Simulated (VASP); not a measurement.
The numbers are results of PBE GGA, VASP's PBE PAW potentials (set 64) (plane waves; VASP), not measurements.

VASP input:

**INCAR**
```
EDIFFG  =  -0.03   ! ionic stop
LASPH  =  .True.
ENCUT  =  400   ! plane-wave cut-off (eV)
LWAVE  =  .True.
ALGO  =  Fast   ! Davidson, then RMM-DIIS
EDIFF  =  1E-5   ! SCF stop (eV)
LREAL  =  Auto   ! projection in real space or not
IBRION  =  2   ! conjugate gradients
NSW  =  60   ! most ionic steps
ISMEAR  =  0   ! Gaussian
GGA  =  PE
LCHARG  =  .False.
NELM  =  100
NELECT  =  288.0
PREC  =  Normal
SIGMA  =  0.05   ! width (eV)
NELMIN  =  4
SYSTEM  =  Al36N35O
ISIF  =  2
ISYM  =  0
```

File KPOINTS:
```
Automatic mesh
0
Gamma
1 1 1
0 0 0
```

File POSCAR:
```
Al36N35O
1
    9.3857700000     0.0000000000     0.0000000000
   -4.6928850000     8.1283140000     0.0000000000
    0.0000000000     0.0000000000    10.0339200000
Al N O
36 35 1
Direct
  0.2222220000   0.1111110000   0.2496450000
  0.1111110000   0.2222220000   0.4996450000
  0.2222220000   0.1111110000   0.7496450000
  0.1111110000   0.2222220000   0.9996450000
  0.2222220000   0.4444440000   0.2496450000
  0.1111110000   0.5555560000   0.4996450000
  0.2222220000   0.4444440000   0.7496450000
  0.1111110000   0.5555560000   0.9996450000
  0.2222220000   0.7777780000   0.2496450000
  0.1111110000   0.8888890000   0.4996450000
  0.2222220000   0.7777780000   0.7496450000
  0.1111110000   0.8888890000   0.9996450000
  0.5555560000   0.1111110000   0.2496450000
  0.4425630000   0.2170370000   0.4991230000
  0.5555560000   0.1111110000   0.7496450000
  0.4444440000   0.2222220000   0.9996450000
  0.5549230000   0.4400160000   0.2493580000
  0.4419230000   0.5563280000   0.5022180000
  0.5529860000   0.4496320000   0.7545160000
  0.4444440000   0.5555560000   0.9996450000
  0.5555560000   0.7777780000   0.2496450000
  0.4444440000   0.8888890000   0.4996450000
  0.5555560000   0.7777780000   0.7496450000
  0.4444440000   0.8888890000   0.9996450000
  0.8888890000   0.1111110000   0.2496450000
  0.7777780000   0.2222220000   0.4996450000
  0.8888890000   0.1111110000   0.7496450000
  0.7777780000   0.2222220000   0.9996450000
  0.8888890000   0.4444440000   0.2496450000
  0.7749810000   0.5531220000   0.5005770000
  0.8888890000   0.4444440000   0.7496450000
  0.7777780000   0.5555560000   0.9996450000
  0.8888890000   0.7777780000   0.2496450000
  0.7777780000   0.8888890000   0.4996450000
  0.8888890000   0.7777780000   0.7496450000
  0.7777780000   0.8888890000   0.9996450000
  0.2225150000   0.1070920000   0.4360370000
  0.1111110000   0.2222220000   0.1903550000
  0.2222220000   0.1111110000   0.9403550000
  0.1111110000   0.2222220000   0.6903550000
  0.2236790000   0.4412130000   0.4418610000
  0.1111110000   0.5555560000   0.1903550000
  0.2222220000   0.4444440000   0.9403550000
  0.1111110000   0.5555560000   0.6903550000
  0.2222220000   0.7777780000   0.4403550000
  0.1111110000   0.8888890000   0.1903550000
  0.2222220000   0.7777780000   0.9403550000
  0.1111110000   0.8888890000   0.6903550000
  0.5610650000   0.1152220000   0.4393410000
  0.4409710000   0.2181660000   0.1866770000
  0.5555560000   0.1111110000   0.9403550000
  0.4484500000   0.2270370000   0.6935160000
  0.4455060000   0.5581110000   0.1904150000
  0.5555560000   0.4444440000   0.9403550000
  0.4402700000   0.5531870000   0.6911880000
  0.5526860000   0.7817780000   0.4425670000
  0.4444440000   0.8888890000   0.1903550000
  0.5555560000   0.7777780000   0.9403550000
  0.4444440000   0.8888890000   0.6903550000
  0.8888890000   0.1111110000   0.4403550000
  0.7777780000   0.2222220000   0.1903550000
  0.8888890000   0.1111110000   0.9403550000
  0.7777780000   0.2222220000   0.6903550000
  0.8850390000   0.4404450000   0.4363000000
  0.7796870000   0.5502190000   0.1933650000
  0.8888890000   0.4444440000   0.9403550000
  0.7745330000   0.5546160000   0.6946060000
  0.8876360000   0.7829090000   0.4439800000
  0.7777780000   0.8888890000   0.1903550000
  0.8888890000   0.7777780000   0.9403550000
  0.7777780000   0.8888890000   0.6903550000
  0.5576760000   0.4476280000   0.4408620000
```

POTCAR, in this order: Al N O (PBE.64 set). Program: vasp_gam.

The resulting files:

**OSZICAR**
```
...
RMM:  17    -0.539146539426E+03    0.13047E-03   -0.89370E-04   366   0.561E-02    0.141E-01
RMM:  18    -0.539146350754E+03    0.18867E-03   -0.18754E-03   369   0.640E-02    0.476E-02
RMM:  19    -0.539146376799E+03   -0.26045E-04   -0.25426E-04   343   0.315E-02    0.414E-02
RMM:  20    -0.539146376400E+03    0.39888E-06   -0.66275E-05   305   0.137E-02
   1 F= -.53914638E+03 E0= -.53914638E+03  d E =-.539146E+03
       N       E                     dE             d eps       ncg     rms          rms(c)
DAV:   1    -0.539560888224E+03   -0.41451E+00   -0.23354E+02   366   0.380E+01    0.329E+00
RMM:   2    -0.539668042781E+03   -0.10715E+00   -0.48100E+00   366   0.488E+00    0.167E+00
RMM:   3    -0.539565609120E+03    0.10243E+00   -0.60020E-01   366   0.174E+00    0.114E+00
RMM:   4    -0.539536199837E+03    0.29409E-01   -0.26045E-01   366   0.929E-01    0.412E-01
RMM:   5    -0.539537273899E+03   -0.10741E-02   -0.35063E-02   375   0.380E-01    0.224E-01
RMM:   6    -0.539537805650E+03   -0.53175E-03   -0.10791E-02   379   0.190E-01    0.787E-02
RMM:   7    -0.539537993632E+03   -0.18798E-03   -0.19955E-03   393   0.815E-02    0.456E-02
RMM:   8    -0.539538018457E+03   -0.24825E-04   -0.26439E-04   371   0.357E-02    0.173E-02
RMM:   9    -0.539538021202E+03   -0.27444E-05   -0.76814E-05   322   0.179E-02
   2 F= -.53953802E+03 E0= -.53953802E+03  d E =-.391645E+00
       N       E                     dE             d eps       ncg     rms          rms(c)
DAV:   1    -0.539797212443E+03   -0.25919E+00   -0.35385E+01   372   0.150E+01    0.112E+00
RMM:   2    -0.539810767036E+03   -0.13555E-01   -0.72233E-01   366   0.187E+00    0.660E-01
RMM:   3    -0.539795344676E+03    0.15422E-01   -0.90787E-02   366   0.652E-01    0.422E-01
RMM:   4    -0.539790457625E+03    0.48871E-02   -0.44319E-02   366   0.376E-01    0.135E-01
RMM:   5    -0.539790709539E+03   -0.25191E-03   -0.68462E-03   379   0.157E-01    0.773E-02
RMM:   6    -0.539790782132E+03   -0.72593E-04   -0.14015E-03   381   0.683E-02    0.421E-02
RMM:   7    -0.539790803974E+03   -0.21842E-04   -0.34832E-04   373   0.358E-02    0.204E-02
RMM:   8    -0.539790804320E+03   -0.34670E-06   -0.83563E-05   301   0.162E-02
   3 F= -.53979080E+03 E0= -.53979080E+03  d E =-.644428E+00
       N       E                     dE             d eps       ncg     rms          rms(c)
DAV:   1    -0.539844508558E+03   -0.53705E-01   -0.15927E+01   390   0.102E+01    0.699E-01
RMM:   2    -0.539860144249E+03   -0.15636E-01   -0.31439E-01   366   0.127E+00    0.426E-01
RMM:   3    -0.539856140324E+03    0.40039E-02   -0.31592E-02   366   0.419E-01    0.269E-01
RMM:   4    -0.539854298096E+03    0.18422E-02   -0.16213E-02   366   0.249E-01    0.789E-02
RMM:   5    -0.539854364000E+03   -0.65904E-04   -0.19045E-03   377   0.946E-02    0.529E-02
RMM:   6    -0.539854397792E+03   -0.33792E-04   -0.49619E-04   376   0.429E-02    0.283E-02
RMM:   7    -0.539854400024E+03   -0.22316E-05   -0.99883E-05   363   0.210E-02
   4 F= -.53985440E+03 E0= -.53985440E+03  d E =-.635957E-01
       N       E                     dE             d eps       ncg     rms          rms(c)
DAV:   1    -0.539855790936E+03   -0.13931E-02   -0.29068E-01   426   0.137E+00    0.909E-02
RMM:   2    -0.539856073275E+03   -0.28234E-03   -0.56366E-03   366   0.169E-01    0.589E-02
RMM:   3    -0.539855995074E+03    0.78201E-04   -0.56087E-04   366   0.554E-02    0.366E-02
RMM:   4    -0.539855961503E+03    0.33572E-04   -0.29170E-04   365   0.331E-02    0.107E-02
RMM:   5    -0.539855962500E+03   -0.99722E-06   -0.34762E-05   264   0.127E-02
   5 F= -.53985596E+03 E0= -.53985596E+03  d E =-.651582E-01
       N       E                     dE             d eps       ncg     rms          rms(c)
DAV:   1    -0.539866206970E+03   -0.10245E-01   -0.16153E+00   390   0.326E+00    0.218E-01
RMM:   2    -0.539867775732E+03   -0.15688E-02   -0.28451E-02   366   0.384E-01    0.121E-01
RMM:   3    -0.539867554430E+03    0.22130E-03   -0.31675E-03   366   0.134E-01    0.761E-02
RMM:   4    -0.539867455549E+03    0.98881E-04   -0.12345E-03   366   0.712E-02    0.240E-02
RMM:   5    -0.539867468477E+03   -0.12928E-04   -0.17573E-04   382   0.282E-02    0.165E-02
RMM:   6    -0.539867471195E+03   -0.27182E-05   -0.33258E-05   255   0.125E-02
   6 F= -.53986747E+03 E0= -.53986747E+03  d E =-.115087E-01
       N       E                     dE             d eps       ncg     rms          rms(c)
DAV:   1    -0.539867905174E+03   -0.43670E-03   -0.10945E-01   426   0.848E-01    0.567E-02
RMM:   2    -0.539868013063E+03   -0.10789E-03   -0.19436E-03   366   0.999E-02    0.315E-02
RMM:   3    -0.539867999461E+03    0.13602E-04   -0.22372E-04   366   0.353E-02    0.200E-02
RMM:   4    -0.539867993383E+03    0.60785E-05   -0.85601E-05   349   0.188E-02
   7 F= -.53986799E+03 E0= -.53986799E+03  d E =-.120309E-01
       N       E                     dE             d eps       ncg     rms          rms(c)
DAV:   1    -0.539872185946E+03   -0.41865E-02   -0.92451E-01   390   0.248E+00    0.157E-01
RMM:   2    -0.539873026079E+03   -0.84013E-03   -0.14694E-02   366   0.279E-01    0.839E-02
RMM:   3    -0.539872940261E+03    0.85818E-04   -0.17711E-03   366   0.997E-02    0.540E-02
RMM:   4    -0.539872895279E+03    0.44982E-04   -0.64855E-04   366   0.517E-02    0.181E-02
RMM:   5    -0.539872904470E+03   -0.91912E-05   -0.11269E-04   349   0.211E-02    0.120E-02
RMM:   6    -0.539872905910E+03   -0.14394E-05   -0.17145E-05   231   0.890E-03
   8 F= -.53987291E+03 E0= -.53987291E+03  d E =-.491253E-02
       N       E                     dE             d eps       ncg     rms          rms(c)
DAV:   1    -0.539873000763E+03   -0.96293E-04   -0.26073E-02   435   0.415E-01    0.264E-02
RMM:   2    -0.539873024642E+03   -0.23879E-04   -0.41791E-04   366   0.469E-02    0.141E-02
RMM:   3    -0.539873022564E+03    0.20781E-05   -0.52606E-05   303   0.171E-02    0.916E-03
RMM:   4    -0.539873021454E+03    0.11097E-05   -0.16340E-05   224   0.841E-03
   9 F= -.53987302E+03 E0= -.53987302E+03  d E =-.502807E-02
       N       E                     dE             d eps       ncg     rms          rms(c)
DAV:   1    -0.539874476548E+03   -0.14540E-02   -0.49416E-01   399   0.181E+00    0.114E-01
RMM:   2    -0.539875039093E+03   -0.56255E-03   -0.80493E-03   366   0.203E-01    0.588E-02
RMM:   3    -0.539875001094E+03    0.37999E-04   -0.84259E-04   366   0.696E-02    0.370E-02
RMM:   4    -0.539874970819E+03    0.30275E-04   -0.30051E-04   365   0.364E-02    0.109E-02
RMM:   5    -0.539874975156E+03   -0.43367E-05   -0.51385E-05   277   0.142E-02
  10 F= -.53987498E+03 E0= -.53987498E+03  d E =-.195370E-02
       N       E                     dE             d eps       ncg     rms          rms(c)
DAV:   1    -0.539875053957E+03   -0.83138E-04   -0.68883E-02   399   0.675E-01    0.422E-02
RMM:   2    -0.539875134505E+03   -0.80547E-04   -0.11372E-03   366   0.767E-02    0.223E-02
RMM:   3    -0.539875129786E+03    0.47192E-05   -0.12227E-04   365   0.265E-02    0.143E-02
RMM:   4    -0.539875125709E+03    0.40764E-05   -0.42890E-05   293   0.138E-02
  11 F= -.53987513E+03 E0= -.53987513E+03  d E =-.210426E-02
       N       E                     dE             d eps       ncg     rms          rms(c)
DAV:   1    -0.539875488587E+03   -0.35880E-03   -0.15905E-01   399   0.101E+00    0.656E-02
RMM:   2    -0.539875678998E+03   -0.19041E-03   -0.28530E-03   366   0.118E-01    0.342E-02
RMM:   3    -0.539875662199E+03    0.16799E-04   -0.29358E-04   366   0.407E-02    0.220E-02
RMM:   4    -0.539875651676E+03    0.10523E-04   -0.11362E-04   353   0.214E-02    0.684E-03
RMM:   5    -0.539875652894E+03   -0.12176E-05   -0.16936E-05   233   0.849E-03
  12 F= -.53987565E+03 E0= -.53987565E+03  d E =-.527185E-03
```

**OUTCAR**
```
------------------------ aborting loop because EDIFF is reached ----------------------------------------
  FORCE on cell =-STRESS in cart. coord.  units (eV):
  Direction    XX          YY          ZZ          XY          YZ          ZX
  --------------------------------------------------------------------------------------
  Total      -22.0756142    -22.2015392    -35.2512548     -0.1030861      0.0148530     -0.0022522
  in kB      -46.2042968    -46.4678579    -73.7809340     -0.2157594      0.0310873     -0.0047139
  external PRESSURE =     -55.4843629 kB  Pullay stress =       0.0000000 kB
  volume of cell :      765.49
      direct lattice vectors                 reciprocal lattice vectors
     9.385770000  0.000000000  0.000000000     0.106544269  0.061513372  0.000000000
    -4.692885000  8.128314000  0.000000000     0.000000000  0.123026743  0.000000000
     0.000000000  0.000000000 10.033920000     0.000000000  0.000000000  0.099661947
  FREE ENERGIE OF THE ION-ELECTRON SYSTEM (eV)
  ---------------------------------------------------
  free  energy   TOTEN  =      -539.8756528941 eV

  energy  without entropy=     -539.8756528941  energy(sigma->0) =     -539.87565289

 reached required accuracy - stopping structural energy minimisation
```
(Selected blocks of OUTCAR.)

### CONTCAR
```
Al36N35O
   1.00000000000000
     9.3857700000000008    0.0000000000000000    0.0000000000000000
    -4.6928850000000004    8.1283139999999996    0.0000000000000000
     0.0000000000000000    0.0000000000000000   10.0339200000000002
  Al              N               O
    36    35     1
Direct
     0.2210069522208553    0.1102166578444838    0.2487528989396485
     0.1099218399982123    0.2215786343380273    0.5002604940204199
     0.2213620967682932    0.1109350365365486    0.7499616834856110
     0.1109197119254293    0.2219745622865320    0.9992197318692925
     0.2208841706624535    0.4433211662473607    0.2487933649847798
     0.1109105848526784    0.5556204996228324    0.4996658988148667
     0.2213935329274600    0.4439374630429508    0.7500176489298239
     0.1111409235091882    0.5557467038711875    0.9993501935473248
     0.2219952412715523    0.7773880203998620    0.2491031360522724
     0.1108998548464883    0.8886193145268625    0.4995983934949403
     0.2219196463387778    0.7778239488879422    0.7496499414594076
     0.1110477716776979    0.8885042861897443    0.9993400937298016
     0.5562851970822454    0.1105646774708136    0.2487331691205514
     0.4404207247205649    0.2146017610157771    0.5013853850772184
     0.5560017106323909    0.1112548305971656    0.7499107039593045
     0.4438370849446425    0.2211757548707532    0.9996852255812917
     0.5553207121092771    0.4442117974264225    0.2403781008954529
     0.4403602751481304    0.5594421521493153    0.5015432403405341
     0.5552715761749426    0.4446258193729363    0.7524545851626186
     0.4437705226205063    0.5561195507607585    0.9998151902699982
     0.5560845912857527    0.7788168781228658    0.2488568745206704
     0.4440525380735911    0.8888859796989614    0.4995954838177115
     0.5557990019270527    0.7786287429872983    0.7501249034036098
     0.4440001154738774    0.8888161330495665    0.9993154755898817
     0.8889130098088386    0.1108125001983598    0.2487808391054658
     0.7781656224223282    0.2215866903929191    0.5002651589472791
     0.8888029625017462    0.1111935581385380    0.7500586639749247
     0.7779049721214795    0.2220554325126070    0.9992820724174328
     0.8891546829874633    0.4434372129421877    0.2488082493346904
     0.7850749348505544    0.5591545933849561    0.5014691829744085
     0.8888017737188088    0.4440197422649245    0.7500744116307014
     0.7786287818939661    0.5559723611376044    0.9997872886705138
     0.8890901245439818    0.7786421651984899    0.2488447444079698
     0.7780430723980811    0.8897830851250681    0.5004235565094437
     0.8885562722662068    0.7784243092180680    0.7500245133750859
     0.7777317626739493    0.8889579521741956    0.9993195091669411
     0.2228677529582764    0.1124153779315841    0.4404675823146075
     0.1111355430914018    0.2218184821613782    0.1906103466637131
     0.2225324030405972    0.1110216877476420    0.9409529456554412
     0.1110184530577263    0.2222630346861351    0.6909135347964052
     0.2228314796015155    0.4437242136503666    0.4405190765662294
     0.1108998313315128    0.5551526156571515    0.1909902928065478
     0.2224665156914964    0.4446119445581890    0.9409973382382281
     0.1108037968849287    0.5554227311297352    0.6904748157103088
     0.2220071730191087    0.7776558739437578    0.4406559000327399
     0.1108763054423366    0.8884502994837542    0.1909740379064099
     0.2220529814854629    0.7776622437323989    0.9407434517163382
     0.1105991577063041    0.8888769969717685    0.6904032682942853
     0.5560518179772461    0.1126429005375675    0.4404580777290484
     0.4445855460432148    0.2223767338082797    0.1927030989353313
     0.5553266810805548    0.1113821409345738    0.9409393277010110
     0.4451562076667265    0.2242183189802582    0.6895361472163576
     0.4444353558173559    0.5551955359169574    0.1927974758117449
     0.5553608821070980    0.4444602720121530    0.9430938117248709
     0.4451169120266552    0.5549128103676157    0.6896886906939659
     0.5559849394660110    0.7769454963893808    0.4405916286441680
     0.4442538970766758    0.8887799157719609    0.1909937107710479
     0.5551346913974230    0.7774448098349718    0.9410990827100867
     0.4443218599205480    0.8891873344109592    0.6904221360550511
     0.8887105520416546    0.1109283532743892    0.4404665352340542
     0.7778269001368101    0.2220059235575744    0.1906463402051440
     0.8888724781596571    0.1110176247264820    0.9408996621416310
     0.7777371717216628    0.2223837255795033    0.6909055206471814
     0.8871474096091554    0.4436470111039337    0.4404977792784586
     0.7772135715486189    0.5550611019416160    0.1927842643460646
     0.8886342740328800    0.4446577018730453    0.9410453364188273
     0.7756786600111026    0.5546689592775995    0.6896584654676980
     0.8871101684158338    0.7766971349483928    0.4405544413744073
     0.7775959696746795    0.8886373560216757    0.1906782756305101
     0.8885574046951994    0.7772432138743174    0.9410281614845624
     0.7774563947528412    0.8889900848925463    0.6910361631936661
     0.5552535119302675    0.4443480643054918    0.4397902683019335
```

At this cut-off the stress carries a Pulay error, which pulls relaxed volumes low. The cell is charged, with a uniform compensating background. The supercell is sampled at Γ alone, which is coarse: total energies, pressure and levels can be off, energies of defects by several tenths of an eV.

The cell is a supercell of wurtzite AlN, the stable phase, with one N replaced by O (O_N2), charge +1. Its lattice was held fixed while the atoms relaxed. The run is not spin-polarised, so no state with unpaired spins was tried.
